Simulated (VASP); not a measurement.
These are PBE GGA, VASP's PBE PAW potentials (set 64) (plane waves; VASP 6.6.1) values and carry that method's errors.

Input for VASP

POSCAR:
```
LaS
1
    4.0821696391    -0.0000000000    -0.0000000000
   -2.0410848195     3.5352626792     0.0000000000
    0.0000000000    -0.0000000000     7.2725266108
La S
2 2
Direct
  0.0000000000   0.0000000000   0.0000000000
  0.0000000000   1.0000000000   0.5000000000
  0.3333330000   0.6666670000   0.2500000000
  0.6666670000   0.3333330000   0.7500000000
```

### KPOINTS
```
Automatic mesh
0
Gamma
6 6 3
0 0 0
```

INCAR:
```
# general
SYSTEM =LaS
PREC   =Accurate
ENCUT  =400
LREAL  =F
LASPH  =T

# electronic loop
EDIFF  =1E-6
NELM   =100
ALGO   =Normal
LMAXMIX=6

# smearing
ISMEAR =0
SIGMA  =0.05

# functional
GGA    =PE

# ions
IBRION =2
NSW    =60
ISIF   =3
EDIFFG =-0.02

# output
LWAVE  =F
LCHARG =F
```

POTCAR, in this order: La S (PBE.64 set). Program: vasp_std.

Output of the run:

**OUTCAR**
```
 ion  position               nearest neighbor table
   1  0.000  0.000  0.000-   3 2.98   4 2.98   4 2.98   3 2.98   4 2.98   3 2.98   2 3.64   2 3.64
  LATTYP: Found a hexagonal cell.
 ALAT       =     4.0821696391
 C/A-ratio  =     1.7815346381
 Subroutine PRICEL returns:
 Original cell was already a primitive cell.
 Subroutine GETGRP returns: Found 24 space group operations
The static configuration has the point symmetry D_3d.
 The point group associated with its full space group is D_6h.
The dynamic configuration has the point symmetry D_3d.
 Subroutine INISYM returns: Found 24 space group operations
 Subroutine IBZKPT returns following result:
 Found     14 irreducible k-points:

 Following reciprocal coordinates:
            Coordinates               Weight
  0.000000  0.000000  0.000000      1.000000
  0.166667  0.000000  0.000000      6.000000
  0.333333  0.000000  0.000000      6.000000
  0.500000 -0.000000  0.000000      3.000000
  0.166667  0.166667  0.000000      6.000000
  0.333333  0.166667  0.000000     12.000000
  0.333333  0.333333  0.000000      2.000000
  0.000000  0.000000  0.333333      2.000000
  0.166667  0.000000  0.333333     12.000000
  0.333333  0.000000  0.333333     12.000000
  0.500000 -0.000000  0.333333      6.000000
  0.166667  0.166667  0.333333     12.000000
  0.333333  0.166667  0.333333     24.000000
  0.333333  0.333333  0.333333      4.000000
   k-points           NKPTS =     14   k-points in BZ     NKDIM =     14   number of bands    NBANDS=     21
   number of dos      NEDOS =    301   number of ions     NIONS =      4
   total plane-waves  NPLWV =  37632
   dimension x,y,z NGX =    28 NGY =   28 NGZ =   48
   dimension x,y,z NGXF=    56 NGYF=   56 NGZF=   96
   ions per type =               2   2
   PREC   = accura    normal or accurate (medium, high low for compatibility)
   ISTART =      0    job   : 0-new  1-cont  2-samecut
   ICHARG =      2    charge: 1-file 2-atom 10-const
...
```

File OSZICAR:
```
       N       E                     dE             d eps       ncg     rms          rms(c)
DAV:   1     0.344955544181E+03    0.34496E+03   -0.10538E+04   588   0.176E+03
DAV:   2     0.348028508153E+02   -0.31015E+03   -0.30620E+03   916   0.350E+02
DAV:   3    -0.199542855635E+02   -0.54757E+02   -0.54241E+02   996   0.180E+02
DAV:   4    -0.255535852086E+02   -0.55993E+01   -0.53215E+01  1035   0.431E+01
DAV:   5    -0.262977356896E+02   -0.74415E+00   -0.74380E+00  1000   0.170E+01    0.684E+00
DAV:   6    -0.259848214869E+02    0.31291E+00   -0.19944E+00  1048   0.843E+00    0.459E+00
DAV:   7    -0.259694529183E+02    0.15369E-01   -0.46471E-01  1032   0.533E+00    0.183E+00
DAV:   8    -0.259744393344E+02   -0.49864E-02   -0.54039E-02  1064   0.180E+00    0.257E-01
DAV:   9    -0.259742798023E+02    0.15953E-03   -0.46866E-03  1064   0.729E-01    0.110E-01
DAV:  10    -0.259744822432E+02   -0.20244E-03   -0.11617E-03  1104   0.295E-01    0.271E-02
DAV:  11    -0.259744851890E+02   -0.29458E-05   -0.17569E-04  1064   0.120E-01    0.183E-02
DAV:  12    -0.259744975762E+02   -0.12387E-04   -0.17566E-05   784   0.308E-02    0.725E-03
DAV:  13    -0.259744985381E+02   -0.96195E-06   -0.27171E-06   576   0.156E-02
   1 F= -.25974499E+02 E0= -.25972913E+02  d E =-.259745E+02
       N       E                     dE             d eps       ncg     rms          rms(c)
DAV:   1    -0.259820480743E+02   -0.75505E-02   -0.29484E-01  1059   0.804E+00    0.467E-01
DAV:   2    -0.259768685279E+02    0.51795E-02   -0.15587E-02  1016   0.125E+00    0.192E-01
DAV:   3    -0.259754983542E+02    0.13702E-02   -0.68590E-03  1056   0.807E-01    0.829E-02
DAV:   4    -0.259755305116E+02   -0.32157E-04   -0.49626E-04   992   0.199E-01    0.339E-02
DAV:   5    -0.259755353875E+02   -0.48759E-05   -0.98352E-05  1160   0.853E-02    0.185E-02
DAV:   6    -0.259755405982E+02   -0.52107E-05   -0.12637E-05  1032   0.234E-02    0.517E-03
DAV:   7    -0.259755383579E+02    0.22402E-05   -0.14706E-06   512   0.129E-02    0.526E-03
DAV:   8    -0.259755389153E+02   -0.55738E-06   -0.11186E-06   504   0.195E-02
   2 F= -.25975539E+02 E0= -.25973961E+02  d E =-.104038E-02
       N       E                     dE             d eps       ncg     rms          rms(c)
DAV:   1    -0.259756240594E+02   -0.85702E-04   -0.33235E-03  1056   0.845E-01    0.484E-02
DAV:   2    -0.259755646248E+02    0.59435E-04   -0.17853E-04  1016   0.136E-01    0.203E-02
DAV:   3    -0.259755495732E+02    0.15052E-04   -0.78240E-05  1088   0.861E-02    0.861E-03
DAV:   4    -0.259755507211E+02   -0.11479E-05   -0.43283E-06   616   0.206E-02    0.366E-03
DAV:   5    -0.259755516753E+02   -0.95417E-06   -0.72567E-07   504   0.171E-02
   3 F= -.25975552E+02 E0= -.25973975E+02  d E =-.105314E-02
       N       E                     dE             d eps       ncg     rms          rms(c)
DAV:   1    -0.259771318998E+02   -0.15812E-02   -0.11230E-01  1015   0.571E+00    0.220E-01
DAV:   2    -0.259762127322E+02    0.91917E-03   -0.45441E-03   973   0.684E-01    0.104E-01
DAV:   3    -0.259758112881E+02    0.40144E-03   -0.17188E-03  1046   0.471E-01    0.378E-02
DAV:   4    -0.259758132599E+02   -0.19718E-05   -0.86115E-05   936   0.786E-02    0.172E-02
DAV:   5    -0.259758114076E+02    0.18523E-05   -0.16656E-05  1112   0.411E-02    0.600E-03
DAV:   6    -0.259758107501E+02    0.65750E-06   -0.13010E-06   560   0.132E-02
   4 F= -.25975811E+02 E0= -.25974232E+02  d E =-.259075E-03
```

OUTCAR:
```
------------------------ aborting loop because EDIFF is reached ----------------------------------------
  FORCE on cell =-STRESS in cart. coord.  units (eV):
  Direction    XX          YY          ZZ          XY          YZ          ZX
  --------------------------------------------------------------------------------------
  Total       -0.0099839     -0.0099839     -0.0344157     -0.0000000     -0.0000000      0.0000000
  in kB       -0.1530026     -0.1530026     -0.5274170     -0.0000000     -0.0000000      0.0000000
  external PRESSURE =      -0.2778074 kB  Pullay stress =       0.0000000 kB
  volume of cell :      104.55
      direct lattice vectors                 reciprocal lattice vectors
     4.065469514 -0.000000000 -0.000000000     0.245974050  0.142013181 -0.000000000
    -2.032734757  3.520799946 -0.000000000     0.000000000  0.284026362  0.000000000
     0.000000000 -0.000000000  7.304007473     0.000000000  0.000000000  0.136911141
 POSITION                                       TOTAL-FORCE (eV/Angst)
 -----------------------------------------------------------------------------------
      2.03273      3.52080      7.30401        -0.000000     -0.000000     -0.000000
      2.03273      3.52080      3.65200        -0.000000     -0.000000     -0.000000
     -0.00000      2.34720      1.82600         0.000000      0.000000      0.000000
      2.03274      1.17360      5.47801         0.000000      0.000000      0.000000
 -----------------------------------------------------------------------------------
    total drift:                               -0.000000      0.000000      0.000000
  FREE ENERGIE OF THE ION-ELECTRON SYSTEM (eV)
  ---------------------------------------------------
  free  energy   TOTEN  =       -25.9758107501 eV

  energy  without entropy=      -25.9726525626  energy(sigma->0) =      -25.97423166

 reached required accuracy - stopping structural energy minimisation
```
(Selected blocks of OUTCAR.)

### CONTCAR
```
LaS
   1.00000000000000
     4.0654695142749624   -0.0000000000002364   -0.0000000000000000
    -2.0327347570878902    3.5207999460060879   -0.0000000000000000
     0.0000000000000000   -0.0000000000000000    7.3040074730644333
  La              S
     2     2
Direct
     1.0000000000000000    1.0000000000000000    1.0000000000000000
     1.0000000000000000    1.0000000000000000    0.5000000000000000
     0.3333330000000032    0.6666669999999968    0.2500000000000000
     0.6666669999999968    0.3333330000000032    0.7500000000000000
```

### OUTCAR
```
 val. band max:        8.3205846707   @ k =   0.1667   0.1667   0.3333

 cond. band min:       8.5656296713   @ k =   0.1667   0.1667   0.3333


 Fermi energy:         8.5655550126

 k-point     1 :       0.0000    0.0000    0.0000
  band No.  band energies     occupation
      1     -24.7323      2.00000
      2     -24.6337      2.00000
      3      -9.4462      2.00000
      4      -8.2901      2.00000
      5      -8.2901      2.00000
      6      -8.1596      2.00000
      7      -8.1596      2.00000
      8      -7.9999      2.00000
      9      -5.2870      2.00000
     10      -3.9827      2.00000
     11       2.9568      2.00000
     12       4.2338      2.00000
     13       4.2339      2.00000
     14       5.1609      2.00000
     15       5.4244      2.00000
     16       5.4244      2.00000
     17       7.0890      2.00000
     18       9.1642      0.00000
     19       9.1642      0.00000
     20       9.2439      0.00000
     21       9.2439      0.00000

 k-point     2 :       0.1667    0.0000    0.0000
  band No.  band energies     occupation
      1     -24.7171      2.00000
      2     -24.6202      2.00000
      3      -9.3382      2.00000
      4      -8.5858      2.00000
      5      -8.3313      2.00000
      6      -8.3237      2.00000
      7      -8.1936      2.00000
      8      -7.9733      2.00000
      9      -4.9690      2.00000
     10      -4.2221      2.00000
     11       3.3698      2.00000
     12       4.2584      2.00000
     13       4.3367      2.00000
     14       4.6298      2.00000
     15       4.7256      2.00000
     16       5.2866      2.00000
     17       7.3801      2.00000
     18       8.6841      0.00080
     19       9.4432      0.00000
     20       9.4835      0.00000
     21       9.5628      0.00000

 k-point     3 :       0.3333    0.0000    0.0000
  band No.  band energies     occupation
      1     -24.6863      2.00000
      2     -24.5931      2.00000
      3      -9.1693      2.00000
...
```

The structure was generated: LaS was put into the NiAs type type (P6_3/mmc), which need not be its known phase. This run relaxes it. It comes out as a metal: bands are partly filled at the Fermi energy, so the difference between the printed band edges is no gap. Symmetry was kept, so distortions that lower it aren't found. The start is the result of an earlier pass.
